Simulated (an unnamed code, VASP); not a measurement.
# Al7In11N18 (random alloy of the wurtzite AlN-InN line, x = 0.6111) in two plane-wave programs, part 2 of 2

One calculation is typed for both programs; each brings its own data sets. How far apart do they land? Of the first pair: The structure shown is the start of the unnamed-code relaxation below; VASP solves that cell, so the two are compared at the walk's first step.

VASP 6.6.1 and the unnamed code.

So far: Set-up; the unnamed code: relaxation, PBE.

**3. VASP: single point, PBE, start cell, pair 1**

Level of this step: PBE; plane waves and PAW (Al, N, In_d) (VASP).

The same cell, functional, mesh and smearing now go to VASP, with its own data sets.

Lines of VASP's logs that name or quote its potential files are left out.

The input, INCAR:

```
SYSTEM = Al7In11N18
PREC = Accurate
ENCUT = 520
EDIFF = 1E-06
NELM = 120
ISMEAR = -1
SIGMA = 0.025
LREAL = Auto
ALGO = Normal
GGA = PE
NBANDS = 304
LORBIT = 11
LWAVE = .FALSE.
LCHARG = .FALSE.
ISIF = 2
LASPH = .TRUE.
GGA_COMPAT = .FALSE.
EFERMI = MIDGAP
KPAR = 8
```

The input, POSCAR:

```
Al7In11N18
1.0
   10.2337500000      0.0000000000      0.0000000000
   -5.1168800000      8.8626900000      0.0000000000
    0.0000000000      0.0000000000     11.0025000000
Al N In
14 36 22
Direct
    0.0024860970      0.9986245711      0.9990365826
    0.1093089452      0.5546622978      0.2487525562
    0.0009261356      0.6680590205      0.0005544195
    0.9999374808      0.6694919940      0.5009316065
    0.3327156674      0.3334314977      0.9988729834
    0.4458944142      0.5568963825      0.2480072711
    0.4436513659      0.5525861787      0.7499295615
    0.7744155529      0.2167287810      0.2518882072
    0.7779287200      0.2215467313      0.7509020677
    0.6688093569      0.3290535943      0.9988184504
    0.7776079810      0.5550346452      0.2524244490
    0.6645312476      0.3340407935      0.5009134288
    0.6716341397      0.6691647795      0.0011997273
    0.7756235824      0.8858597108      0.7520290843
    0.1099870828      0.2241757299      0.0560690752
    0.0011587775      0.0032947107      0.3065121563
    0.1087647651      0.2218288127      0.5586457623
    0.0032531879      0.0020309861      0.8111610998
    0.1089865914      0.5549556624      0.0612133606
    0.9975886500      0.3318179921      0.3102294933
    0.1123446983      0.5551249113      0.5586366735
    0.9989694177      0.3337587121      0.8140695297
    0.1091337232      0.8863110410      0.0596137242
    0.0021465569      0.6673143256      0.3118563963
    0.1110803832      0.8899893825      0.5601090661
    0.9956361053      0.6634103190      0.8093342422
    0.4401485578      0.2215354480      0.0617586912
    0.3331463244      0.0004174805      0.3110020450
    0.4453184594      0.2224945248      0.5622994774
    0.3325572230      0.0009590768      0.8103885481
    0.4452974782      0.5545494652      0.0624767098
    0.3344965566      0.3349998702      0.3085207907
    0.4460257921      0.5574718285      0.5586912065
    0.3314368634      0.3358573977      0.8109884117
    0.4461894345      0.8846975354      0.0625039764
    0.3348233018      0.6662649828      0.3091479209
    0.4438075272      0.8900570820      0.5581731425
    0.3341123566      0.6686344665      0.8116064531
    0.7792554724      0.2227540397      0.0614860259
    0.6714389565      0.0010042098      0.3100658941
    0.7749989428      0.2210615513      0.5584367189
    0.6674417045      0.0022340847      0.8106430357
    0.7823931044      0.5612630025      0.0597955010
    0.6668680899      0.3348644712      0.3096659850
    0.7801765059      0.5553054434      0.5591274710
    0.6678298651      0.3359476637      0.8109157010
    0.7752775647      0.8902488973      0.0610134060
    0.6676391709      0.6653961720      0.3138014088
    0.7747676247      0.8863561740      0.5638082254
    0.6641178323      0.6638842157      0.8118427630
    0.1136590866      0.2204973885      0.2505794138
    0.9989437082      0.9991323176      0.5020586230
    0.1118502157      0.2235438676      0.7480027267
    0.0009925371      0.3317954255      0.9997818678
    0.9980821199      0.3338602614      0.5030220404
    0.1115540189      0.5593674155      0.7500931606
    0.1113593329      0.8902150476      0.2515337423
    0.1150428758      0.8923250164      0.7539740968
    0.3346284243      0.0019745698      0.0005725971
    0.4457474408      0.2239387816      0.2495978187
    0.3338644819      0.0002707981      0.4987775506
    0.4470041129      0.2226412071      0.7493206090
    0.3328509580      0.3334089311      0.4974960236
    0.3324126046      0.6649222753      0.0023176551
    0.4480114151      0.8896508848      0.2478164054
    0.3315526845      0.6679123381      0.5014405817
    0.4460564749      0.8889851727      0.7496568962
    0.6678547792      0.0003046479      0.0001363327
    0.6662660444      0.9997303302      0.5000318110
    0.7791447682      0.5560952713      0.7505112474
    0.7805384340      0.8912531071      0.2492706203
    0.6620833955      0.6626881906      0.4969961372
```

The input, KPOINTS:

```
Automatic mesh
0
Gamma
2 2 2
0 0 0
```

Potentials, in the order of the species: Al, N and In_d (PBE family, release 64).

The run is started by

```
> mpirun -np 8 vasp_std
```

Numbers of over 12 decimals in the logs are rounded to 6 here.

Log:

```text
[banner, memory and clock lines left out]
running    8 mpi-ranks, on    1 nodes
[...]
|                                                                             |
|           W    W    AA    RRRRR   N    N  II  N    N   GGGG   !!!           |
|           W    W   A  A   R    R  NN   N  II  NN   N  G    G  !!!           |
|           W    W  A    A  R    R  N N  N  II  N N  N  G       !!!           |
|           W WW W  AAAAAA  RRRRR   N  N N  II  N  N N  G  GGG   !            |
|           WW  WW  A    A  R   R   N   NN  II  N   NN  G    G                |
|           W    W  A    A  R    R  N    N  II  N    N   GGGG   !!!           |
|                                                                             |
|     For optimal performance we recommend to set                             |
|       NCORE = 2 up to number-of-cores-per-socket                            |
|     NCORE specifies how many cores store one orbital (NPAR=cpu/NCORE).      |
|     This setting can greatly improve the performance of VASP for DFT.       |
|     The default, NCORE=1 might be grossly inefficient on modern             |
|     multi-core architectures or massively parallel machines. Do your        |
|     Unfortunately you need to use the default for GW and RPA                |
|     calculations (for HF NCORE is supported but not extensively tested      |
|     yet).                                                                   |
|                                                                             |

 LDA part: xc-table for (Slater+PW92), standard interpolation
 POSCAR, INCAR and KPOINTS ok, starting setup
[...]
entering main loop
       N       E                     dE             d eps       ncg     rms          rms(c)
DAV:   1     0.750180064279E+04    0.75018E+04   -0.20738E+05  4864   0.210E+03
DAV:   2     0.150965295700E+04   -0.59921E+04   -0.58140E+04  4864   0.617E+02
DAV:   3    -0.204808515738E+03   -0.17145E+04   -0.15960E+04  5144   0.288E+02
DAV:   4    -0.498199847971E+03   -0.29339E+03   -0.28782E+03  7008   0.113E+02
[...]
DAV:  15    -0.426700224439E+03   -0.78585E-05   -0.96461E-05  6976   0.297E-02    0.514E-02
DAV:  16    -0.426700224411E+03    0.27947E-07   -0.13054E-05  6448   0.139E-02    0.136E-02
DAV:  17    -0.426700224615E+03   -0.20386E-06   -0.90781E-06  5152   0.123E-02
   1 F= -.42670022E+03 E0= -.42670022E+03  d E =-.632702E-07
```

Parts of OUTCAR (step 3):

```text
 POSITION                                       TOTAL-FORCE (eV/Angst)
 -----------------------------------------------------------------------------------
     -5.08440      8.85050     10.99190        -0.315538      0.062237     -0.176071
     -1.71950      4.91580      2.73690        -0.093014     -0.203108      0.113417
     -3.40890      5.92080      0.00610        -0.203494     -0.262639      0.059150
      6.80740      5.93350      5.51150         0.185150     -0.442172     -0.277301
      1.69880      2.95510     10.99010         0.111564      0.182791      0.067267
      1.71360      4.93560      2.72870        -0.028803     -0.275573     -0.039733
      1.71270      4.89740      8.25110        -0.126344      0.391594      0.171745
      6.81620      1.92080      2.77140         0.218378      0.897797     -0.146483
      6.82750      1.96350      8.26180         0.018496      0.162142     -0.037934
      5.16070      2.91630     10.98950        -0.259067      0.552200      0.175729
      5.11780      4.91910      2.77730         0.270991     -0.039615     -0.205404
      5.09140      2.96050      5.51130         0.523661      0.097738     -0.156613
      3.44930      5.93060      0.01320        -0.208756     -0.278274     -0.038746
      3.40470      7.85110      8.27420        -0.009644      0.178240     -0.087251
[...]
-----------------------------------------------------------------------------------
    total drift:                               -0.043252      0.006059      0.081211

  FREE ENERGIE OF THE ION-ELECTRON SYSTEM (eV)
  ---------------------------------------------------
  free  energy   TOTEN  =      -426.7002246147 eV

  energy  without entropy=     -426.7002245515  energy(sigma->0) =     -426.70022458
```

The run ends at a pressure of 3.56 GPa, with forces up to 4.1 eV/Å.

**4. Side by side**

Known differences besides the potentials themselves: the cutoff is 420 eV in the unnamed code and 520 eV in VASP (PREC = Accurate, projectors in real space). Total energies have different zeros and are not compared.

Forces on 10 of the 72 atoms, those with the largest forces and the largest differences (eV/Å; atoms numbered as in POSCAR):

```csv
atom,"unnamed code x, y, z","VASP x, y, z"
N15,"3.389, -1.993, -0.965","3.404, -1.999, -0.982"
N18,"-2.691, -1.481, 1.915","-2.708, -1.491, 1.926"
N20,"-1.981, 1.161, -1.770","-2.000, 1.171, -1.788"
N23,"-2.113, -1.058, -1.783","-2.131, -1.070, -1.799"
N27,"0.279, 2.857, -2.290","0.278, 2.876, -2.305"
N36,"0.031, -2.625, -1.669","0.034, -2.648, -1.684"
N41,"-2.508, 1.541, 2.258","-2.524, 1.552, 2.269"
N46,"2.550, -1.923, 2.115","2.568, -1.932, 2.127"
N47,"3.118, -1.708, -1.995","3.134, -1.719, -2.012"
N48,"-0.048, -2.219, -3.199","-0.048, -2.239, -3.211"
```

The forces differ by 9.3 meV/Å r.m.s., which is 0.7 % of the r.m.s. force of 1.247 eV/Å (both taken over all components).

**5. The unnamed code: relaxation, PBE**

This run makes the geometry at which the two programs are then compared. The cell compared in this pair holds 988.07 Å³, against 997.91 Å³ for the pair before.

The structure compared here is the end of the unnamed-code relaxation.

This is the run of step 2 again, met here at its other cell.

**6. VASP: single point, PBE, relaxed cell, pair 2**

The same cell, functional, mesh and smearing now go to VASP, with its own data sets.

Edit INCAR of step 3 so:

```diff
@@ -2,3 +2,3 @@
 PREC = Accurate
-ENCUT = 520
+ENCUT = 600
 EDIFF = 1E-06
```

The input, POSCAR:

```
Al7In11N18
1.0
   10.1969930000      0.0003200000     -0.0084450000
   -5.0982240000      8.8377110000      0.0113620000
   -0.0090800000      0.0088630000     10.9640360000
Al N In
14 36 22
Direct
    0.9945700000      0.9909500000      0.9939700000
    0.1025500000      0.5530100000      0.2481500000
    0.9888200000      0.6638000000      0.0075300000
    0.9928800000      0.6569600000      0.4916300000
    0.3445700000      0.3407800000      0.9980000000
    0.4469200000      0.5520100000      0.2403400000
    0.4506000000      0.5600200000      0.7597200000
    0.7802400000      0.2347800000      0.2497000000
    0.7774200000      0.2240800000      0.7515800000
    0.6712400000      0.3417600000      0.0037100000
    0.7779800000      0.5491300000      0.2480800000
    0.6778900000      0.3399200000      0.4978100000
    0.6681600000      0.6620100000      0.0014600000
    0.7737300000      0.8866000000      0.7596000000
    0.1232200000      0.2112500000      0.0395500000
    0.9981700000      0.0014900000      0.3105300000
    0.1123600000      0.2244800000      0.5639900000
    0.9776300000      0.9868000000      0.8202600000
    0.0980700000      0.5693600000      0.0742300000
    0.9907500000      0.3433200000      0.2940800000
    0.1014400000      0.5659600000      0.5516800000
    0.9789700000      0.3242200000      0.8084800000
    0.0862800000      0.8767000000      0.0479100000
    0.9862800000      0.6442700000      0.3132300000
    0.0956400000      0.8594700000      0.5528900000
    0.9958600000      0.6600000000      0.8353300000
    0.4591500000      0.2472700000      0.0465400000
    0.3319500000      0.0043400000      0.3028800000
    0.4724000000      0.2376700000      0.5528700000
    0.3313500000      0.0010600000      0.8029400000
    0.4574600000      0.5466800000      0.0647900000
    0.3438200000      0.3543700000      0.3031800000
    0.4484100000      0.5573100000      0.5851700000
    0.3489300000      0.3572100000      0.8233500000
    0.4462200000      0.8914600000      0.0547300000
    0.3224400000      0.6412800000      0.2914500000
    0.4445600000      0.8849500000      0.5538300000
    0.3395700000      0.6534900000      0.8091100000
    0.7637800000      0.2352600000      0.0762600000
    0.6840900000      0.0271800000      0.3057400000
    0.7684900000      0.2369900000      0.5759600000
    0.6898400000      0.0142900000      0.7981400000
    0.7755800000      0.5548800000      0.0641900000
    0.6905300000      0.3466100000      0.3185300000
    0.7896300000      0.5453100000      0.5536100000
    0.6818600000      0.3241900000      0.8295100000
    0.7849800000      0.8769800000      0.0461000000
    0.6560600000      0.6434200000      0.2987900000
    0.7736600000      0.8824200000      0.5839600000
    0.6576200000      0.6748400000      0.8220300000
    0.1133500000      0.2275400000      0.2402900000
    0.9955000000      0.9941400000      0.5053500000
    0.1116400000      0.2224200000      0.7629300000
    0.9941700000      0.3369500000      0.0050800000
    0.9924200000      0.3345500000      0.4955400000
    0.1078100000      0.5545400000      0.7486200000
    0.1008100000      0.8768400000      0.2459100000
    0.0983800000      0.8782300000      0.7519600000
    0.3275000000      0.0059500000      0.9998900000
    0.4597700000      0.2368800000      0.2460900000
    0.3313500000      0.0015400000      0.5003200000
    0.4574500000      0.2342700000      0.7527800000
    0.3408200000      0.3396800000      0.4998600000
    0.3299000000      0.6580200000      0.0062000000
    0.4477300000      0.8873300000      0.2507600000
    0.3312300000      0.6575500000      0.4936800000
    0.4510400000      0.8863400000      0.7504900000
    0.6763500000      0.0100100000      0.9964500000
    0.6758700000      0.0098600000      0.5055700000
    0.7748100000      0.5528200000      0.7546800000
    0.7727400000      0.8831600000      0.2426600000
    0.6683500000      0.6607300000      0.5006300000
```

KPOINTS is that of step 3.

The run is started by

```
> mpirun -np 8 vasp_std
```

Log:

```text
[banner, memory and clock lines left out]
running    8 mpi-ranks, on    1 nodes
[...]
[... a notice as in an earlier step ...]

 LDA part: xc-table for (Slater+PW92), standard interpolation
 POSCAR, INCAR and KPOINTS ok, starting setup
[...]
entering main loop
       N       E                     dE             d eps       ncg     rms          rms(c)
DAV:   1     0.803011253522E+04    0.80301E+04   -0.22462E+05  4864   0.232E+03
DAV:   2     0.170624074637E+04   -0.63239E+04   -0.61309E+04  4864   0.679E+02
DAV:   3    -0.154741826809E+03   -0.18610E+04   -0.17237E+04  5016   0.308E+02
DAV:   4    -0.509583535146E+03   -0.35484E+03   -0.34661E+03  7128   0.122E+02
[...]
DAV:  17    -0.439609441436E+03   -0.99659E-06   -0.16182E-05  6816   0.106E-02    0.905E-03
DAV:  18    -0.439609439770E+03    0.16659E-05   -0.14121E-06  2960   0.554E-03    0.674E-03
DAV:  19    -0.439609439141E+03    0.62939E-06   -0.75218E-07  2936   0.554E-03
   1 F= -.43960944E+03 E0= -.43960944E+03  d E =-.197314E-07
```

Parts of OUTCAR (step 6):

```text
 POSITION                                       TOTAL-FORCE (eV/Angst)
 -----------------------------------------------------------------------------------
      5.08051      8.76686     10.90078         0.000021     -0.010467     -0.001704
     -1.77592      4.88957      2.72614        -0.003260     -0.001489      0.000299
      6.69872      5.86686      0.08175         0.001286      0.004127     -0.017252
      6.77060      5.81070      5.38933         0.005422     -0.005839      0.006475
      1.76714      3.02067     10.94307         0.011165     -0.000285     -0.001295
      1.74079      4.88078      2.63759         0.001857     -0.008599      0.002717
      1.73276      4.95617      8.33216        -0.003960      0.008903     -0.001552
      6.75687      2.07738      2.73380        -0.000518      0.001520     -0.002888
      6.77811      1.98726      8.23633         0.002789      0.004921      0.003746
      5.10223      3.02062      0.03889         0.000849     -0.004352     -0.004423
      5.13122      4.85550      2.71963         0.004198      0.000221      0.004448
      5.17493      3.00874      5.45614         0.005909     -0.001394      0.002167
      3.43813      5.85088      0.01789         0.000090      0.003151     -0.003872
      3.36274      7.84249      8.33182        -0.005091      0.001554      0.002531
[...]
-----------------------------------------------------------------------------------
    total drift:                                0.012799     -0.009559     -0.016024

  FREE ENERGIE OF THE ION-ELECTRON SYSTEM (eV)
  ---------------------------------------------------
  free  energy   TOTEN  =      -439.6094391410 eV

  energy  without entropy=     -439.6094391213  energy(sigma->0) =     -439.60943913
```

The run ends at a pressure of -0.04 GPa, with forces up to 0.035 eV/Å.

**7. Side by side**

What differs besides the data sets and the points named for the pairs above, as far as they apply: the cutoff is 420 eV in the unnamed code and 600 eV in VASP (PREC = Accurate, projectors in real space). Total energies have different zeros and are not compared.

Compared:

```csv
quantity,unnamed code,VASP,difference
pressure (GPa),-0.01,-0.04,+0.03
gap on the k mesh (eV),0.834,0.827,+0.007
```

The largest component of a force difference here is 36 meV/Å. A gap on the mesh is an upper bound, since the band edges may lie between its points.

**8. What came out**

* r.m.s. force difference (single point, PBE, start cell, pair 1): 0.75 % of the r.m.s. force
* difference in gap on the k mesh (single point, PBE, relaxed cell, pair 2): 0.0066 eV
* r.m.s. force difference (single point, PBE, relaxed cell, pair 2): 12 meV/Å

**Reading.** The r.m.s. force difference is 12 meV/Å (single point, PBE, relaxed cell, pair 2), at about the 12 meV/Å picked in this series as the mark of a large difference. Such differences can come from data sets, numerical settings and the points named under the comparisons, not from the functional's error against experiment.

[Lines on the potential files, build, host, timing and source positions are cut from VASP's logs without a mark.]

[Logs are printed without paths, hosts, clocks, repeated set-up lines and the standing remarks that a program may print on its own settings, such as how far it seeks lower states.]

[Hosts, paths, dates, database ids (printed as entryN), source tags and the programs' standing remarks are cut or masked in the printed files.]

[VASP runs that did not converge can be left out without a line of their own.]
